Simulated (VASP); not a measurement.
# YPt (I4/mmm) in VASP: single point with PBE

Aim: the single point of YPt with PBE.

Everything below comes from runs of VASP 6.6.1. Logs are shortened: lines on timing, memory, paths and dates and some standing lists are left out, and cuts for length are marked.

## 1. The cell of the first run

The structure is tetragonal, space group I4/mmm (No. 139). The conventional cell has a = 3.826 Å, b = 3.826 Å, c = 5.346 Å, α = 90.00°, β = 90.00°, γ = 90.00°. Within 3.5 Å of Y (site symmetry 4/mmm) lie 6 Pt at 2.67 to 2.71 Å. Within 3.5 Å of Pt (site symmetry 4/mmm) lie 6 Y at 2.67 to 2.71 Å.

The cell was generated, and may not be a known phase.

## 2. Single point, PBE

File INCAR:

```
PREC = Accurate
ENCUT = 500
EDIFF = 1E-6
ISMEAR = 0
SIGMA = 0.1
LREAL = False
LASPH = True
NELM = 120
ALGO = Normal
ISIF = 2
LWAVE = False
LCHARG = False
GGA = PE
NBANDS = 18
GGA_COMPAT = False
```

File KPOINTS:

```
regular mesh
0
Gamma
  6 6 6
```

File POSCAR:

```
YPt
1.0
   -1.9128668100      1.9128668100      2.6729999500
    1.9128668100     -1.9128668100      2.6729999500
    1.9128668100      1.9128668100     -2.6729999500
Y Pt
1 1
Direct
    0.5000000000      0.5000000000      0.0000000000
    0.0000000000      0.0000000000      0.0000000000
```

Potentials or basis: VASP PAW PBE potentials, release 64 (Y_sv, Pt).

Started as:

```sh
$ cat potpaw_PBE.64/Y_sv/POTCAR potpaw_PBE.64/Pt/POTCAR > POTCAR
$ mpirun -np 1 vasp_std > vasp.out
```

OUTCAR:

```text
PREC = Accurate
   ENCUT = 500
   EDIFF = 1E-6
   ISMEAR = 0
   LREAL = False
   LASPH = True
   NELM = 120
   ISIF = 2
   GGA = PE

 ion  position               nearest neighbor table
   1  0.500  0.500  0.000-   2 2.67   2 2.67   2 2.71   2 2.71   2 2.71   2 2.71
   2  0.000  0.000  0.000-   1 2.67   1 2.67   1 2.71   1 2.71   1 2.71   1 2.71

  LATTYP: Found a body centered tetragonal cell.
 ALAT       =     3.8257336200
 C/A-ratio  =     1.3973790209

  Lattice vectors:

 A1 = (  -1.9128668100,   1.9128668100,   2.6729999500)
 A2 = (   1.9128668100,  -1.9128668100,   2.6729999500)
 A3 = (   1.9128668100,   1.9128668100,  -2.6729999500)

Analysis of symmetry for initial positions (statically):
=====================================================================
 Subroutine PRICEL returns:
 Original cell was already a primitive cell.

 Routine SETGRP: Setting up the symmetry group for a
 body centered tetragonal supercell.

 Subroutine GETGRP returns: Found 16 space group operations
 (whereof 16 operations were pure point group operations)
 out of a pool of 16 trial point group operations.

The static configuration has the point symmetry D_4h.

Analysis of symmetry for dynamics (positions and initial velocities):
=====================================================================
 Subroutine PRICEL returns:
 Original cell was already a primitive cell.

 Routine SETGRP: Setting up the symmetry group for a
 body centered tetragonal supercell.

 Subroutine GETGRP returns: Found 16 space group operations
 (whereof 16 operations were pure point group operations)
 out of a pool of 16 trial point group operations.

The dynamic configuration has the point symmetry D_4h.

 Subroutine INISYM returns: Found 16 space group operations
 (whereof 16 operations are pure point group operations),
 and found     1 'primitive' translations

----------------------------------------------------------------------------------------

                                     Primitive cell

  volume of cell :      39.1227

  direct lattice vectors                    reciprocal lattice vectors
    -1.912866810  1.912866810  2.672999950     0.000000000  0.261387775  0.187055746
     1.912866810 -1.912866810  2.672999950     0.261387775  0.000000000  0.187055746
     1.912866810  1.912866810 -2.672999950     0.261387775  0.261387775  0.000000000

  length of vectors
     3.803031370  3.803031370  3.803031370     0.321424052  0.321424052  0.369658137

  position of ions in fractional coordinates (direct lattice)
     0.500000000  0.500000000  0.000000000
     0.000000000  0.000000000  0.000000000

  ion indices of the primitive-cell ions
   primitive index   ion index
                 1           1
                 2           2

----------------------------------------------------------------------------------------

 KPOINTS: regular mesh

Automatic generation of k-mesh.
 Grid dimensions read from file:
 generate k-points for:    6    6    6

 Generating k-lattice:

  Cartesian coordinates                     Fractional coordinates (reciprocal lattice)
     0.000000000  0.043564629  0.031175958     0.166666667 -0.000000000  0.000000000
     0.043564629  0.000000000  0.031175958    -0.000000000  0.166666667  0.000000000
     0.043564629  0.043564629  0.000000000     0.000000000  0.000000000  0.166666667

  Length of vectors
     0.053570675  0.053570675  0.061609689

  Shift w.r.t. Gamma in fractional coordinates (k-lattice)
     0.000000000  0.000000000  0.000000000

 Subroutine IBZKPT returns following result:
 ===========================================

 Found     30 irreducible k-points:

 Following reciprocal coordinates:
            Coordinates               Weight
  0.000000  0.000000  0.000000      1.000000
  0.166667 -0.000000  0.000000      8.000000
  0.333333 -0.000000  0.000000      8.000000
  0.500000 -0.000000  0.000000      4.000000
  0.166667  0.166667  0.000000      8.000000
  0.333333  0.166667  0.000000     16.000000
[... 16 lines left out ...]
 -0.333333 -0.333333  0.166667      8.000000
 -0.166667 -0.333333  0.166667      8.000000
 [... further k-points ...]
   k-points           NKPTS =     30   k-points in BZ     NKDIM =     30   number of bands    NBANDS=     18
   number of dos      NEDOS =    301   number of ions     NIONS =      2
   total plane-waves  NPLWV =  21952
   dimension x,y,z NGX =    28 NGY =   28 NGZ =   28
   dimension x,y,z NGXF=    56 NGYF=   56 NGZF=   56
   ions per type =               1   1
   NGX,Y,Z   is equivalent  to a cutoff of  12.24, 12.24, 12.24 a.u.
   NGXF,Y,Z  is equivalent  to a cutoff of  24.48, 24.48, 24.48 a.u.
 SYSTEM =  unknown system
   PREC   = accura    normal or accurate (medium, high low for compatibility)
   ISTART =      0    job   : 0-new  1-cont  2-samecut
   ICHARG =      2    charge: 1-file 2-atom 10-const
   ISPIN  =      1    spin polarized calculation?
   LNONCOLLINEAR =      F non collinear calculations
   LSORBIT =      F    spin-orbit coupling
   LASPH  =      T    aspherical Exc in radial PAW
   ENCUT  =  500.0 eV  36.75 Ry    6.06 a.u.   6.93  6.93  6.93*2*pi/ulx,y,z
   NELM   =    120;   NELMIN=  2; NELMDL= -5     # of ELM steps
   EDIFF  = 0.1E-05   stopping-criterion for ELM
   LREAL  =      F    real-space projection
   EDIFFG = 0.1E-04   stopping-criterion for IOM
   NSW    =      0    number of steps for IOM
   IBRION =     -1    ionic relax: 0-MD 1-quasi-New 2-CG
   NFREE  =      0    steps in history (QN), initial steepest desc. (CG)
   ISIF   =      2    stress and relaxation
   ISYM   =      2    0-nonsym 1-usesym 2-fastsym
   POTIM  = 0.5000    time-step for ionic-motion
   TEBEG  =    0.0;   TEEND  =   0.0 temperature during run
   PSTRESS=    0.0 pullay stress
   NELECT =      21.0000    total number of electrons
   NUPDOWN=      -1.0000    fix difference up-down
   EMIN   =  10.00;   EMAX   =-10.00  energy-range for DOS
   EFERMI =   0.00;   METHOD = LEGACY
   ISMEAR =     0;   SIGMA  =   0.10  broadening in eV -4-tet -1-fermi 0-gaus
   EFERMI_NEDOS =   21; number of points for ismear=-14 and -15
   IALGO  =     38    algorithm
   IMIX   =      4    mixing-type and parameters
     AMIX     =   0.40;   BMIX     =  1.00
     AMIX_MAG =   1.60;   BMIX_MAG =  1.00
  volume/ion in A,a.u.               =      19.56       132.01
  Fermi-wavevector in a.u.,A,eV,Ry     =   1.330470  2.514224 24.084363  1.770151
  Thomas-Fermi vector in A             =   2.459555
   LORBIT       =      0    0 simple, 1 ext, 2 COOP (PROOUT), +10 PAW based schemes
   GGA     = PE    functional components
   LHFCALC =     F    Hartree Fock is set to
   AEXX    =    0.0000 exact exchange contribution
   IVDW    =     0    specifies the selected vdW correction
   LEPSILON=     F    determine dielectric tensor
   LRPA    =     F    only Hartree local field effects (RPA)
 non-spin polarized calculation
 Gauss-broadening in eV      SIGMA  =   0.10
  energy-cutoff  :      500.00
  volume of cell :       39.12
 maximum number of plane-waves:      1006
   NGX = 13   NGY = 13   NGZ = 13

 number of electron      20.9999999 magnetization

 Free energy of the ion-electron system (eV)
  ---------------------------------------------------
  ext. energy  EPLUGINS =         0.00000000
  ---------------------------------------------------
  free energy    TOTEN  =       -14.06071602 eV

  energy without entropy =      -14.05385382  energy(sigma->0) =      -14.05728492

 E-fermi :   7.2901     XC(G=0): -11.6666

 val. band max:        7.2893878222   @ k =  -0.3333  -0.3333   0.3333
 cond. band min:       7.3265932211   @ k =   0.5000   0.3333  -0.0000
 fundamental gap:      0.0372053989
 Fermi energy:         7.2901244716

 k-point     1 :       0.0000    0.0000    0.0000
  band No.  band energies     occupation
      1     -34.7494      2.00000
      2     -14.7278      2.00000
      3     -14.7041      2.00000
      4     -14.7041      2.00000
      5       0.0276      2.00000
      6       2.3328      2.00000
[... 10 lines left out ...]
     17      16.7879      0.00000
     18      16.7879      0.00000

 k-point     2 :       0.1667   -0.0000    0.0000
  band No.  band energies     occupation
      1     -34.7381      2.00000
      2     -14.8352      2.00000
      3     -14.7521      2.00000
      4     -14.7380      2.00000
      5       0.6933      2.00000
      6       2.6788      2.00000
[... 10 lines left out ...]
     17      16.0447      0.00000
     18      19.0769      0.00000

 k-point     3 :       0.3333   -0.0000    0.0000
  band No.  band energies     occupation
      1     -34.7155      2.00000
      2     -15.0647      2.00000
      3     -14.8212      2.00000
      4     -14.8048      2.00000
      5       2.3245      2.00000
      6       3.0377      2.00000
[... 10 lines left out ...]
     17      17.3646      0.00000
     18      20.7374      0.00000

 k-point     4 :       0.5000   -0.0000    0.0000
  band No.  band energies     occupation
      1     -34.7041      2.00000
      2     -15.1750      2.00000
      3     -14.8549      2.00000
      4     -14.8378      2.00000
      5       2.8773      2.00000
      6       3.7838      2.00000
[... 375 lines left out ...]
      4     -14.8380      2.00000
      5       2.7608      2.00000
      6       3.3086      2.00000
[... 10 lines left out ...]
     17      17.6347      0.00000
     18      18.9620      0.00000

 k-point    23 :      -0.3333   -0.3333    0.1667
  band No.  band energies     occupation
      1     -34.7068      2.00000
      2     -15.0679      2.00000
      3     -14.8565      2.00000
      4     -14.8506      2.00000
      5       2.4266      2.00000
      6       2.5477      2.00000
[... 10 lines left out ...]
     17      16.4620      0.00000
     18      17.5705      0.00000

 k-point    24 :      -0.1667   -0.3333    0.1667
  band No.  band energies     occupation
      1     -34.7177      2.00000
      2     -15.0306      2.00000
      3     -14.8104      2.00000
      4     -14.7909      2.00000
      5       1.8724      2.00000
      6       2.3926      2.00000
[... 10 lines left out ...]
     17      17.7572      0.00000
     18      18.3327      0.00000

 [... further k-points ...]

------------------------ aborting loop because EDIFF is reached ----------------------------------------

  FORCE on cell =-STRESS in cart. coord.  units (eV):
  Direction    XX          YY          ZZ          XY          YZ          ZX
  --------------------------------------------------------------------------------------
  -------------------------------------------------------------------------------------
  Total        6.5394434      6.5394434      7.2873581      0.0000000      0.0000000      0.0000000
  in kB      267.8076384    267.8076384    298.4367394      0.0000000      0.0000000      0.0000000
  external PRESSURE =     278.0173387 kB  Pullay stress =       0.0000000 kB

 VOLUME and BASIS-vectors are now :
 -----------------------------------------------------------------------------
  energy-cutoff  :      500.00
  volume of cell :       39.12
      direct lattice vectors                 reciprocal lattice vectors
    -1.912866810  1.912866810  2.672999950     0.000000000  0.261387775  0.187055746
     1.912866810 -1.912866810  2.672999950     0.261387775  0.000000000  0.187055746
     1.912866810  1.912866810 -2.672999950     0.261387775  0.261387775  0.000000000

 POSITION                                       TOTAL-FORCE (eV/Angst)
 -----------------------------------------------------------------------------------
      0.00000      0.00000      2.67300         0.000000      0.000000      0.000000
      0.00000      0.00000      0.00000        -0.000000     -0.000000     -0.000000
 -----------------------------------------------------------------------------------
    total drift:                                0.000000     -0.000000      0.000000

  FREE ENERGIE OF THE ION-ELECTRON SYSTEM (eV)
  ---------------------------------------------------
  free  energy   TOTEN  =       -14.0607160200 eV

  energy  without entropy=      -14.0538538210  energy(sigma->0) =      -14.05728492
```

Run time: 13 s. Hardware: 1 thread of AMD EPYC 9R45 (Zen 5), shared host; peak memory 0.15 GiB.

Results:

| Property | Result |
| --- | --- |
| Free energy | -14.0607 eV |
| Pressure | 27.8 GPa |
| Band gap on the k mesh | zero (an odd number of electrons rules out a gap without spin polarisation) |

Caveat: the cell stands under pressure; spin-orbit coupling is left out, which moves the levels of the heavy elements.

The gap in the log of VASP goes by the Fermi energy; the results here count the filled bands.